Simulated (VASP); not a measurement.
Level of theory: PBE GGA with D4 dispersion, VASP's PBE PAW potentials (set 64) (plane waves; VASP).

VASP input:

**INCAR**
```
SYSTEM = BaTiO3
PREC = Accurate
ENCUT = 520
EDIFF = 1E-6
NELM = 100
ALGO = Normal
LREAL = .FALSE.
LASPH = .TRUE.
ISMEAR = 0
SIGMA = 0.05
GGA = PE
IVDW = 13
LMAXMIX = 4
LWAVE = .FALSE.
LCHARG = .FALSE.
IBRION = 2
ISIF = 3
NSW = 60
EDIFFG = -0.02
```

**KPOINTS**
```
Automatic mesh
0
Gamma
5 5 5
0 0 0
```

**POSCAR**
```
BaTiO3
1
    3.9862244806     0.0000000000     0.0000000000
    0.0000000000     3.9862244806    -0.0000000000
    0.0000000000     0.0000000000     4.1497590045
Ba Ti O
1 1 3
Direct
  0.0000000000   1.0000000000   0.0065236520
  0.5000000000   0.5000000000   0.5258518532
  0.5000000000   0.5000000000   0.9657726170
  0.0000000000   0.5000000000   0.4829259389
  0.5000000000   0.0000000000   0.4829259389
```

POTCAR, in this order: Ba_sv Ti_sv O (PBE.64 set). Program: vasp_std.

Output of the run:

File OSZICAR:
```
       N       E                     dE             d eps       ncg     rms          rms(c)
DAV:   1     0.454142101615E+03    0.45414E+03   -0.21549E+04   864   0.179E+03
DAV:   2    -0.406256345912E+01   -0.45820E+03   -0.44970E+03  1056   0.487E+02
DAV:   3    -0.486383667229E+02   -0.44576E+02   -0.43310E+02  1256   0.146E+02
DAV:   4    -0.506751647231E+02   -0.20368E+01   -0.20358E+01  1216   0.285E+01
DAV:   5    -0.507462569752E+02   -0.71092E-01   -0.71089E-01  1200   0.395E+00    0.238E+01
DAV:   6    -0.402337915966E+02    0.10512E+02   -0.76572E+01  1368   0.785E+01    0.103E+01
DAV:   7    -0.402071995952E+02    0.26592E-01   -0.13243E+01  1160   0.274E+01    0.684E+00
DAV:   8    -0.400144511615E+02    0.19275E+00   -0.10053E+00  1184   0.994E+00    0.295E+00
DAV:   9    -0.400461412644E+02   -0.31690E-01   -0.26202E-01  1160   0.410E+00    0.123E+00
DAV:  10    -0.400331646727E+02    0.12977E-01   -0.97908E-02  1152   0.329E+00    0.389E-01
DAV:  11    -0.400321706348E+02    0.99404E-03   -0.78895E-03  1216   0.735E-01    0.118E-01
DAV:  12    -0.400320375229E+02    0.13311E-03   -0.87336E-04  1024   0.242E-01    0.402E-02
DAV:  13    -0.400320337848E+02    0.37381E-05   -0.17666E-04  1136   0.120E-01    0.195E-02
DAV:  14    -0.400320288114E+02    0.49734E-05   -0.66626E-05  1208   0.857E-02    0.601E-03
DAV:  15    -0.400320298897E+02   -0.10782E-05   -0.67292E-06  1072   0.203E-02    0.340E-03
DAV:  16    -0.400320297990E+02    0.90666E-07   -0.61895E-07   504   0.790E-03
   1 F= -.41082722E+02 E0= -.41082722E+02  d E =-.410827E+02
       N       E                     dE             d eps       ncg     rms          rms(c)
DAV:   1    -0.400309161690E+02    0.11137E-02   -0.68323E-02  1024   0.295E+00    0.373E-01
DAV:   2    -0.400292506535E+02    0.16655E-02   -0.73756E-03  1032   0.814E-01    0.140E-01
DAV:   3    -0.400289855003E+02    0.26515E-03   -0.22568E-03  1048   0.292E-01    0.463E-02
DAV:   4    -0.400289693638E+02    0.16137E-04   -0.42055E-04  1344   0.137E-01    0.299E-02
DAV:   5    -0.400289809242E+02   -0.11560E-04   -0.40141E-05  1312   0.536E-02    0.170E-02
DAV:   6    -0.400289943475E+02   -0.13423E-04   -0.22366E-05  1312   0.248E-02    0.138E-02
DAV:   7    -0.400290005421E+02   -0.61946E-05   -0.58894E-06  1224   0.147E-02    0.772E-03
DAV:   8    -0.400290029975E+02   -0.24554E-05   -0.24650E-06   896   0.116E-02    0.121E-03
DAV:   9    -0.400290031778E+02   -0.18031E-06   -0.29486E-07   456   0.343E-03
   2 F= -.41082793E+02 E0= -.41082793E+02  d E =-.711397E-04
       N       E                     dE             d eps       ncg     rms          rms(c)
DAV:   1    -0.400304614939E+02   -0.14585E-02   -0.94523E-03  1016   0.110E+00    0.139E-01
DAV:   2    -0.400302353715E+02    0.22612E-03   -0.10287E-03  1024   0.304E-01    0.525E-02
DAV:   3    -0.400301980258E+02    0.37346E-04   -0.31471E-04  1048   0.109E-01    0.178E-02
DAV:   4    -0.400301946345E+02    0.33912E-05   -0.60169E-05  1344   0.524E-02    0.112E-02
DAV:   5    -0.400301952035E+02   -0.56897E-06   -0.55800E-06  1144   0.200E-02
   3 F= -.41082831E+02 E0= -.41082831E+02  d E =-.109728E-03
       N       E                     dE             d eps       ncg     rms          rms(c)
DAV:   1    -0.400305734224E+02   -0.37879E-03   -0.86342E-04   976   0.338E-01    0.405E-02
DAV:   2    -0.400305533430E+02    0.20079E-04   -0.88824E-05  1000   0.893E-02    0.142E-02
DAV:   3    -0.400305506592E+02    0.26838E-05   -0.29992E-05  1056   0.335E-02    0.442E-03
DAV:   4    -0.400305505598E+02    0.99412E-07   -0.54000E-06   920   0.141E-02
   4 F= -.41082828E+02 E0= -.41082828E+02  d E =-.106253E-03
       N       E                     dE             d eps       ncg     rms          rms(c)
DAV:   1    -0.400304440015E+02    0.10666E-03   -0.90004E-05  1104   0.104E-01    0.152E-02
DAV:   2    -0.400304414593E+02    0.25422E-05   -0.10634E-05  1056   0.312E-02    0.639E-03
DAV:   3    -0.400304409221E+02    0.53727E-06   -0.30966E-06   656   0.115E-02
   5 F= -.41082829E+02 E0= -.41082829E+02  d E =-.107652E-03
       N       E                     dE             d eps       ncg     rms          rms(c)
DAV:   1    -0.400303215265E+02    0.11993E-03   -0.10456E-04  1016   0.114E-01    0.145E-02
DAV:   2    -0.400303186983E+02    0.28282E-05   -0.10734E-05  1000   0.314E-02    0.563E-03
DAV:   3    -0.400303182873E+02    0.41095E-06   -0.36389E-06   816   0.119E-02
   6 F= -.41082830E+02 E0= -.41082830E+02  d E =-.108499E-03
       N       E                     dE             d eps       ncg     rms          rms(c)
DAV:   1    -0.400302575325E+02    0.61166E-04   -0.27009E-05  1016   0.573E-02    0.681E-03
DAV:   2    -0.400302568790E+02    0.65349E-06   -0.22194E-06   760   0.145E-02
   7 F= -.41082830E+02 E0= -.41082830E+02  d E =-.108841E-03
       N       E                     dE             d eps       ncg     rms          rms(c)
DAV:   1    -0.400302478106E+02    0.97219E-05   -0.55020E-03  1056   0.115E+00    0.287E-02
DAV:   2    -0.400303013482E+02   -0.53538E-04   -0.63206E-04   864   0.174E-01    0.228E-02
DAV:   3    -0.400303009195E+02    0.42872E-06   -0.26442E-05  1232   0.408E-02    0.121E-02
DAV:   4    -0.400303004376E+02    0.48194E-06   -0.39851E-06  1000   0.193E-02
   8 F= -.41082854E+02 E0= -.41082854E+02  d E =-.239856E-04
```

### OUTCAR
```
------------------------ aborting loop because EDIFF is reached ----------------------------------------
  Edisp (eV):   -1.05255
  FORCE on cell =-STRESS in cart. coord.  units (eV):
  Direction    XX          YY          ZZ          XY          YZ          ZX
  --------------------------------------------------------------------------------------
  Total       0.01020     0.01020    -0.01046     0.00000    -0.00000     0.00000
  in kB       0.24826     0.24826    -0.25465     0.00000    -0.00000     0.00000
  external pressure =        0.08 kB  Pullay stress =        0.00 kB
  volume of cell :       65.83
      direct lattice vectors                 reciprocal lattice vectors
     3.983592445  0.000000000  0.000000000     0.251029696  0.000000000  0.000000000
     0.000000000  3.983592445 -0.000000000     0.000000000  0.251029696  0.000000000
     0.000000000 -0.000000000  4.148286947     0.000000000  0.000000000  0.241063362
 POSITION                                       TOTAL-FORCE (eV/Angst)
 -----------------------------------------------------------------------------------
      0.00000     -0.00000      0.02858        -0.000000     -0.000000      0.009513
      1.99180      1.99180      2.17967         0.000000      0.000000     -0.001095
      1.99180      1.99180      4.00618         0.000000      0.000000     -0.007274
      3.98359      1.99180      2.00348         0.000000      0.000000     -0.000572
      1.99180     -0.00000      2.00348         0.000000      0.000000     -0.000572
 -----------------------------------------------------------------------------------
    total drift:                                0.000000      0.000000     -0.000035
  FREE ENERGIE OF THE ION-ELECTRON SYSTEM (eV)
  ---------------------------------------------------
  free  energy   TOTEN  =       -41.0828543785 eV

  energy  without entropy=      -41.0828543785  energy(sigma->0) =      -41.08285438

 reached required accuracy - stopping structural energy minimisation
```
(Selected blocks of OUTCAR.)

### CONTCAR
```
BaTiO3
   1.00000000000000
     3.9835924449495845    0.0000000000000000    0.0000000000000000
     0.0000000000000000    3.9835924449495845   -0.0000000000000000
     0.0000000000000000   -0.0000000000000000    4.1482869473085682
  Ba              Ti              O
     1     1     3
Direct
     0.0000000000000000    0.0000000000000000    0.0068883892214902
     0.5000000000000000    0.5000000000000000    0.5254378931099696
     0.5000000000000000    0.5000000000000000    0.9657435520737527
     1.0000000000000000    0.5000000000000000    0.4829650827973966
     0.5000000000000000    0.0000000000000000    0.4829650827973966
```

### OUTCAR
```
 val. band max:        3.6178389706   @ k =   0.4000   0.4000   0.2000

 cond. band min:       5.5916309471   @ k =   0.0000   0.0000   0.0000


 Fermi energy:         4.0029063818

 k-point     1 :       0.0000    0.0000    0.0000
  band No.  band energies     occupation
      1     -52.8228      2.00000
      2     -29.1355      2.00000
      3     -29.0260      2.00000
      4     -29.0260      2.00000
      5     -21.2945      2.00000
      6     -13.1975      2.00000
      7     -12.5921      2.00000
      8     -12.4600      2.00000
      9      -6.4986      2.00000
     10      -6.4345      2.00000
     11      -6.4345      2.00000
     12       1.2804      2.00000
     13       1.3802      2.00000
     14       1.3802      2.00000
     15       2.2046      2.00000
     16       2.2046      2.00000
     17       2.5213      2.00000
     18       3.0370      2.00000
     19       3.2887      2.00000
     20       3.2887      2.00000
     21       5.5916      0.00000
     22       6.1235      0.00000
     23       6.1235      0.00000
     24       7.8232      0.00000

 k-point     2 :       0.2000    0.0000    0.0000
  band No.  band energies     occupation
      1     -52.8224      2.00000
      2     -29.1348      2.00000
      3     -29.0449      2.00000
      4     -29.0253      2.00000
      5     -21.2557      2.00000
      6     -13.2280      2.00000
      7     -12.5644      2.00000
      8     -12.4229      2.00000
      9      -6.4474      2.00000
     10      -6.3760      2.00000
     11      -6.3271      2.00000
     12       0.7744      2.00000
     13       1.2011      2.00000
     14       1.2929      2.00000
     15       1.7511      2.00000
     16       1.9714      2.00000
     17       2.3296      2.00000
     18       2.6251      2.00000
     19       2.9040      2.00000
     20       3.0325      2.00000
     21       6.1155      0.00000
     22       6.2977      0.00000
     23       6.3593      0.00000
     24       7.9433      0.00000
...
```

Unless said otherwise, spin-orbit coupling is left out, though it shifts the bands of the heavy elements here.

The compound is BaTiO3 in the tetragonal perovskite structure. This run relaxes it. Symmetry was kept, so distortions that lower it aren't found. The start is the result of an earlier pass. The band edges are the extremes on the 5×5×5 mesh alone, which has no points on the zone boundary, where the valence band of this perovskite peaks. The gap between them is therefore too wide.
